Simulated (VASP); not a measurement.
# MnF2 with LDA + U: from relaxation to properties, part 5 of 14

Aim: relax MnF2 with LDA + U, compute its properties on that cell and hold them against experiment. The start is a cell from a database of measured crystal structures.

VASP 6.6.1, plane waves and PAW; the level of theory is named at each step.

So far, gap on the k-mesh (eV): step 2 (magnetic order: ferromagnetic) 2.42; step 3 (magnetic order: antiferromagnetic within the cell) 3.45.

## Step 6: Magnetic order: antiferromagnetic, q = (1/2, 1/2, 0)

Level of this step: LDA, DFT+U (Mn d 5 eV), spin-polarised from an antiferromagnetic start; plane waves and PAW (Mn_pv, F) (VASP).

Next, a pattern with opposite moments, which needs a doubled cell; q is given in the reciprocal vectors of the primitive cell.

The input, INCAR:

```
SYSTEM = MnF2
PREC = Accurate
ENCUT = 520
EDIFF = 1E-06
NELM = 100
ISMEAR = 0
SIGMA = 0.05
LREAL = .FALSE.
ALGO = Normal
GGA = CA
NBANDS = 72
ISPIN = 2
MAGMOM = 4 -4 4 -4 0 0 0 0 0 0 0 0
LDAU = .TRUE.
LDAUTYPE = 2
LDAUL = 2 -1
LDAUU = 5 0
LDAUJ = 0 0
LDAUPRINT = 1
LASPH = .TRUE.
LMAXMIX = 4
LORBIT = 11
LWAVE = .FALSE.
LCHARG = .FALSE.
KPAR = 8
ISIF = 2
```

The input, POSCAR:

```
MnF2
1.0
    9.7476000000      0.0000000000      0.0000000000
    4.8738000000      4.8738000000      0.0000000000
    0.0000000000      0.0000000000      3.3107000000
Mn F
4 8
Direct
    0.0000000000      0.0000000000      0.0000000000
    0.5000000000      0.0000000000      0.0000000000
    0.0000000000      0.5000000000      0.5000000000
    0.5000000000      0.5000000000      0.5000000000
    0.0000000000      0.3053000000      0.0000000000
    0.5000000000      0.3053000000      0.0000000000
    0.6947000000      0.8053000000      0.5000000000
    0.1947000000      0.8053000000      0.5000000000
    0.0000000000      0.6947000000      0.0000000000
    0.5000000000      0.6947000000      0.0000000000
    0.3053000000      0.1947000000      0.5000000000
    0.8053000000      0.1947000000      0.5000000000
```

The input, KPOINTS:

```
Automatic mesh
0
Gamma
5 5 7
0 0 0
```

The projector-augmented-wave data sets are Mn_pv and F (LDA family, release 64).

The run is started by

```sh
> mpirun -np 8 vasp_std
```

Output:

```text
[... set-up lines as in an earlier step ...]
 entering main loop
       N       E                     dE             d eps       ncg     rms          rms(c)
DAV:   1     0.151712334372E+04    0.15171E+04   -0.58959E+04 10696   0.171E+03
DAV:   3    -0.720698276974E+02   -0.17208E+03   -0.16878E+03 11336   0.193E+02
DAV:   4    -0.770710888514E+02   -0.50013E+01   -0.49770E+01 11616   0.347E+01
DAV:   5    -0.771340615606E+02   -0.62973E-01   -0.62953E-01 11288   0.430E+00    0.313E+01
DAV:   6    -0.765805155903E+02    0.55355E+00   -0.45150E+01 12136   0.365E+01    0.244E+01
DAV:   7    -0.790659782020E+02   -0.24855E+01   -0.46569E+00 10944   0.176E+01    0.148E+01
DAV:   8    -0.779885400706E+02    0.10774E+01   -0.10563E+00 12816   0.820E+00    0.111E+01
DAV:   9    -0.794801033151E+02   -0.14916E+01   -0.25306E-01 11360   0.476E+00    0.136E+00
DAV:  10    -0.794812959941E+02   -0.11927E-02   -0.80115E-02 11864   0.142E+00    0.567E-01
DAV:  11    -0.794823218852E+02   -0.10259E-02   -0.12359E-02 11208   0.553E-01    0.246E-01
DAV:  12    -0.794831028393E+02   -0.78095E-03   -0.15232E-03 11616   0.333E-01    0.136E-01
DAV:  13    -0.794830628583E+02    0.39981E-04   -0.22285E-04 11376   0.836E-02    0.534E-02
DAV:  14    -0.794830576594E+02    0.51989E-05   -0.79311E-05 11264   0.546E-02    0.485E-02
DAV:  15    -0.794830587729E+02   -0.11135E-05   -0.59131E-06 10192   0.159E-02    0.121E-02
DAV:  16    -0.794830587354E+02    0.37528E-07   -0.99924E-07  6528   0.642E-03
   1 F= -.79483059E+02 E0= -.79483059E+02  d E =-.418346E-14  mag=     0.0000
```

Wall time 2.7 min (8 MPI ranks of Intel Xeon 6975P-C (Granite Rapids), shared host); peak memory 5.2 GiB.

From OUTCAR (step 6):

```text
   k-points           NKPTS =     36   k-points in BZ     NKDIM =     36   number of bands    NBANDS=     72

   ENCUT  =  520.0 eV  38.22 Ry    6.18 a.u.  18.12 12.82  6.16*2*pi/ulx,y,z

   NELECT =     108.0000    total number of electrons

atom =   1  type =  1  l = 2

 onsite density matrix

spin component  1

  0.9716  0.0000 -0.0201  0.0000  0.0000
  0.0000  0.9657  0.0000 -0.0172 -0.0000
 -0.0201  0.0000  0.9602 -0.0000 -0.0000
  0.0000 -0.0172 -0.0000  0.9657 -0.0000
  0.0000 -0.0000 -0.0000 -0.0000  0.9484

spin component  2

  0.0436 -0.0000 -0.0241  0.0000 -0.0000
 -0.0000  0.0369 -0.0000 -0.0219  0.0000
 -0.0241 -0.0000  0.0313  0.0000  0.0000
  0.0000 -0.0219  0.0000  0.0369  0.0000
 -0.0000  0.0000  0.0000  0.0000  0.0137

 occupancies and eigenvectors

  o =  0.0126  v =  0.0000  0.0000  0.0000  0.0000  0.0000  0.6130  0.0000  0.7901  0.0000 -0.0000      0.0000  0.0000  0.0000  0.0000  0.0000  0.0000  0.0000  0.0000  0.0000  0.0000
  o =  0.0137  v =  0.0000  0.0000  0.0000  0.0000  0.0000 -0.0000 -0.0000 -0.0000 -0.0000 -1.0000      0.0000  0.0000  0.0000  0.0000  0.0000  0.0000  0.0000  0.0000  0.0000  0.0000
  o =  0.0150  v =  0.0000  0.0000  0.0000  0.0000  0.0000 -0.0000  0.7071 -0.0000  0.7071 -0.0000      0.0000  0.0000  0.0000  0.0000  0.0000  0.0000  0.0000  0.0000  0.0000  0.0000
  o =  0.0588  v =  0.0000  0.0000  0.0000  0.0000  0.0000  0.0000 -0.7071 -0.0000  0.7071  0.0000      0.0000  0.0000  0.0000  0.0000  0.0000  0.0000  0.0000  0.0000  0.0000  0.0000
  o =  0.0623  v =  0.0000  0.0000  0.0000  0.0000  0.0000 -0.7901 -0.0000  0.6130  0.0000  0.0000      0.0000  0.0000  0.0000  0.0000  0.0000  0.0000  0.0000  0.0000  0.0000  0.0000
  o =  0.9450  v = -0.6032  0.0000 -0.7976  0.0000 -0.0000  0.0000  0.0000  0.0000  0.0000  0.0000      0.0000  0.0000  0.0000  0.0000  0.0000  0.0000  0.0000  0.0000  0.0000  0.0000
  o =  0.9484  v = -0.0000 -0.0000 -0.0000 -0.0000  1.0000  0.0000  0.0000  0.0000  0.0000  0.0000      0.0000  0.0000  0.0000  0.0000  0.0000  0.0000  0.0000  0.0000  0.0000  0.0000
  o =  0.9485  v =  0.0000  0.7071  0.0000  0.7071  0.0000  0.0000  0.0000  0.0000  0.0000  0.0000      0.0000  0.0000  0.0000  0.0000  0.0000  0.0000  0.0000  0.0000  0.0000  0.0000
  o =  0.9829  v = -0.0000 -0.7071  0.0000  0.7071 -0.0000  0.0000  0.0000  0.0000  0.0000  0.0000      0.0000  0.0000  0.0000  0.0000  0.0000  0.0000  0.0000  0.0000  0.0000  0.0000
  o =  0.9868  v = -0.7976  0.0000  0.6032 -0.0000 -0.0000  0.0000  0.0000  0.0000  0.0000  0.0000      0.0000  0.0000  0.0000  0.0000  0.0000  0.0000  0.0000  0.0000  0.0000  0.0000

atom =   2  type =  1  l = 2

 onsite density matrix

spin component  1

  0.0436  0.0000 -0.0241  0.0000 -0.0000
  0.0000  0.0369  0.0000 -0.0219 -0.0000
 -0.0241  0.0000  0.0313  0.0000  0.0000
  0.0000 -0.0219  0.0000  0.0369 -0.0000
 -0.0000 -0.0000  0.0000 -0.0000  0.0137

spin component  2

  0.9716  0.0000 -0.0201  0.0000 -0.0000
  0.0000  0.9657 -0.0000 -0.0172 -0.0000
 -0.0201 -0.0000  0.9602 -0.0000 -0.0000
  0.0000 -0.0172 -0.0000  0.9657 -0.0000
 -0.0000 -0.0000 -0.0000 -0.0000  0.9484

 occupancies and eigenvectors

  o =  0.0126  v = -0.6130  0.0000 -0.7901  0.0000  0.0000  0.0000  0.0000  0.0000  0.0000  0.0000      0.0000  0.0000  0.0000  0.0000  0.0000  0.0000  0.0000  0.0000  0.0000  0.0000
  o =  0.0137  v = -0.0000 -0.0000 -0.0000  0.0000 -1.0000  0.0000  0.0000  0.0000  0.0000  0.0000      0.0000  0.0000  0.0000  0.0000  0.0000  0.0000  0.0000  0.0000  0.0000  0.0000
  o =  0.0150  v =  0.0000 -0.7071 -0.0000 -0.7071  0.0000  0.0000  0.0000  0.0000  0.0000  0.0000      0.0000  0.0000  0.0000  0.0000  0.0000  0.0000  0.0000  0.0000  0.0000  0.0000
  o =  0.0588  v =  0.0000 -0.7071  0.0000  0.7071  0.0000  0.0000  0.0000  0.0000  0.0000  0.0000      0.0000  0.0000  0.0000  0.0000  0.0000  0.0000  0.0000  0.0000  0.0000  0.0000
[...]
o =  0.0572  v =  0.0000  0.7071 -0.0000  0.7071  0.0000  0.0000  0.0000  0.0000  0.0000  0.0000      0.0000  0.0000  0.0000  0.0000  0.0000  0.0000  0.0000  0.0000  0.0000  0.0000
  o =  0.0638  v = -0.8025 -0.0000 -0.5967 -0.0000  0.0000  0.0000  0.0000  0.0000  0.0000  0.0000      0.0000  0.0000  0.0000  0.0000  0.0000  0.0000  0.0000  0.0000  0.0000  0.0000
  o =  0.9453  v =  0.0000  0.0000  0.0000  0.0000  0.0000 -0.6077  0.0000  0.7942 -0.0000 -0.0000      0.0000  0.0000  0.0000  0.0000  0.0000  0.0000  0.0000  0.0000  0.0000  0.0000
  o =  0.9483  v =  0.0000  0.0000  0.0000  0.0000  0.0000  0.0000  0.0000  0.0000 -0.0000  1.0000      0.0000  0.0000  0.0000  0.0000  0.0000  0.0000  0.0000  0.0000  0.0000  0.0000
  o =  0.9483  v =  0.0000  0.0000  0.0000  0.0000  0.0000  0.0000  0.7071 -0.0000 -0.7071 -0.0000      0.0000  0.0000  0.0000  0.0000  0.0000  0.0000  0.0000  0.0000  0.0000  0.0000
  o =  0.9836  v =  0.0000  0.0000  0.0000  0.0000  0.0000  0.0000 -0.7071 -0.0000 -0.7071  0.0000      0.0000  0.0000  0.0000  0.0000  0.0000  0.0000  0.0000  0.0000  0.0000  0.0000
  o =  0.9861  v =  0.0000  0.0000  0.0000  0.0000  0.0000 -0.7942  0.0000 -0.6077  0.0000  0.0000      0.0000  0.0000  0.0000  0.0000  0.0000  0.0000  0.0000  0.0000  0.0000  0.0000

 E-fermi :   1.4381

 spin component 1
 k-point     1 :       0.0000    0.0000    0.0000
  band No.  band energies     occupation
    ...
     50      -0.3407      1.00000
     51      -0.2261      1.00000
     52       0.8406      1.00000
     53       0.8640      1.00000
     54       1.0005      1.00000
     55       4.3098      0.00000
     56       6.4907      0.00000
     57       6.6407      0.00000
     58       7.1290      0.00000
     59       7.1459      0.00000
    ...

 k-point     2 :       0.2000    0.0000    0.0000
  band No.  band energies     occupation
    ...
     50      -0.2365      1.00000
     51      -0.2343      1.00000
     52       0.8553      1.00000
     53       0.9479      1.00000
     54       1.0005      1.00000
     55       4.5510      0.00000
     56       6.4782      0.00000
     57       6.6083      0.00000
     58       6.9107      0.00000
     59       7.1457      0.00000
    ...

  Total       -3.9119484     -3.9119484     -4.8713535      0.0886425      0.0000000      0.0000000
  in kB      -39.8490953    -39.8490953    -49.6220832      0.9029578      0.0000000      0.0000000
  external PRESSURE =     -43.1067580 kB  Pullay stress =       0.0000000 kB

 POSITION                                       TOTAL-FORCE (eV/Angst)
 -----------------------------------------------------------------------------------
      0.00000      0.00000      0.00000         0.000000      0.000000      0.000000
      4.87380      0.00000      0.00000         0.000000      0.000000      0.000000
      2.43690      2.43690      1.65535         0.000000      0.000000      0.000000
      7.31070      2.43690      1.65535         0.000000      0.000000      0.000000
      1.48797      1.48797      0.00000         0.019657      0.019657      0.000000
      6.36177      1.48797      0.00000         0.019657      0.019657      0.000000
     10.69653      3.92487      1.65535        -0.007196      0.007196     -0.000000
      5.82273      3.92487      1.65535        -0.007196      0.007196     -0.000000
      3.38583      3.38583      0.00000        -0.019657     -0.019657      0.000000
      8.25963      3.38583      0.00000        -0.019657     -0.019657      0.000000
      3.92487      0.94893      1.65535         0.007196     -0.007196     -0.000000
      8.79867      0.94893      1.65535         0.007196     -0.007196     -0.000000
 -----------------------------------------------------------------------------------
    total drift:                                0.000000      0.000000      0.000000

  FREE ENERGIE OF THE ION-ELECTRON SYSTEM (eV)
  ---------------------------------------------------
  free  energy   TOTEN  =       -79.4830587354 eV

  energy  without entropy=      -79.4830587354  energy(sigma->0) =      -79.48305874

 magnetization (x)
# of ion       s       p       d       tot
------------------------------------------
    1        0.017   0.016   4.639   4.672
    2       -0.017  -0.016  -4.639  -4.672
    3        0.017   0.016   4.639   4.672
    4       -0.017  -0.016  -4.639  -4.672
    5        0.006   0.047   0.000   0.053
    6       -0.006  -0.047   0.000  -0.053
    7       -0.002  -0.016   0.000  -0.018
    8        0.002   0.016   0.000   0.018
    9        0.006   0.047   0.000   0.053
   10       -0.006  -0.047   0.000  -0.053
   11       -0.002  -0.016   0.000  -0.018
   12        0.002   0.016   0.000   0.018
--------------------------------------------------
tot         -0.000   0.000   0.000  -0.000

[... 2 parts as in an earlier step ...]

[... 13 further parts left out ...]
```

Numbers from this step:

```
irreducible k-points           : 36
free energy (TOTEN)            : -79.4831 eV
Fermi energy                   : 1.438 eV
pressure                       : -4.311 GPa
valence top at k               : 0.4, 0.4, 0.4286
gap on the k-mesh              : 3.132 eV
least direct gap on the k-mesh : 3.309 eV
```

Spin moment in the PAW sphere by atom:

| atom | spin moment in the PAW sphere (μB) |
| --- | --- |
| Mn1 | 4.67 |
| Mn2 | -4.67 |
| Mn3 | 4.67 |
| Mn4 | -4.67 |
| F5 | 0.05 |
| F6 | -0.05 |
| F7 | -0.02 |
| F8 | 0.02 |
| F9 | 0.05 |
| F10 | -0.05 |
| F11 | -0.02 |
| F12 | 0.02 |

The energy lies -3.1 meV an atom from the first pattern. The run ends antiferromagnetic with a largest moment of 4.67 μB, and the mesh shows a gap of 3.13 eV.

## Step 7: The orders side by side

This step: collinear orders at LDA, DFT+U (Mn d 5 eV); plane waves and PAW (VASP 6.6.1).

This step runs nothing: it gathers the runs above.

Patterns, by row:

| start | atoms | energy less that of the first (meV/atom) | largest site moment (μB) | end state |
| --- | --- | --- | --- | --- |
| ferromagnetic | 6 | 0 | 4.68 | ferromagnetic |
| antiferromagnetic within the cell | 6 | -5.9 | 4.66 | antiferromagnetic |
| antiferromagnetic, q = (0, 0, 1/2) | 12 | -2.9 | 4.67 | antiferromagnetic |
| antiferromagnetic, q = (1/2, 1/2, 1/2) | 12 | -2.8 | 4.67 | antiferromagnetic |
| antiferromagnetic, q = (1/2, 1/2, 0) | 12 | -3.1 | 4.67 | antiferromagnetic |

The session goes on in the lowest magnetic state found: antiferromagnetic. The next one lies 2.9 meV an atom higher. Differences this small don't decide the order on unrelaxed cells.

(Part 5 of 14 ends here.)

[Lines on the potential files, build, host, timing and source positions are cut from VASP's logs without a mark.]

[Logs are printed without paths, hosts, clocks, repeated set-up lines and the standing remarks that a program may print on its own settings, such as how far it seeks lower states.]

[Hosts, paths, dates, database ids (printed as entryN), source tags and the programs' standing remarks are cut or masked in the printed files.]

[A measured line is paired with the nearest computed mode of its activity, which favours agreement.]

[In band tables of VASP the shares of atoms and orbitals are scaled to a sum of 1 inside the atoms' spheres.]
